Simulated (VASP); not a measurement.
## NaIr: single point with PBE

NaIr:

```
Na Ir
1.0
     1.39151   -2.32260    0.00000
     1.39151    2.32260    0.00000
     0.00000    0.00000    5.08522
Na Ir
1 1
Direct
  0.00681 0.99693 0.99111
  0.52001 0.50779 0.50452
```

The cell was built by a generator and needn't be a form met in nature.

The cell isn't the ideal one: atoms moved at random, drawn with an rms of 0.05 Å.

| Quantity | Value |
| --- | --- |
| Program | VASP 6.6.1 |
| Task | single point |
| Functional | PBE |
| Potentials or basis | VASP PAW PBE potentials, release 64 (Na_pv, Ir) |
| Cutoff | 520 eV |
| k mesh | 11 × 11 × 5 |
| Occupations | fermi-dirac, width 0.05 eV |
| Spin | no spin polarisation |

| Item | Value |
| --- | --- |
| Pressure | 0.3 GPa |
| Largest force | 0.354 eV/Å |
| Band gap on the k mesh | none (metal or under the smearing width) |

Forces in eV/Å, atoms in the order of the input:
```
Na   0.044  0.002  0.351
Ir  -0.044 -0.002 -0.351
```

Stress tensor (GPa, compression positive):
```
0.39 0.00 0.11
0.00 0.18 0.00
0.11 0.00 0.44
```

Levels at points of the mesh, in eV from the Fermi level:
```tsv
k point	band 6	band 7	band 8	band 9	band 10	band 11
(0.00, 0.00, 0.00)	-2.55	-1.86	0.01	0.36	0.56	3.45
```

Run time: 50 s on 1 thread of Intel(R) Xeon(R) Platinum 8559C (Emerald Rapids) (shared host), peak memory 0.26 GiB.

Spin-orbit coupling is left out, which matters for the levels of Ir.
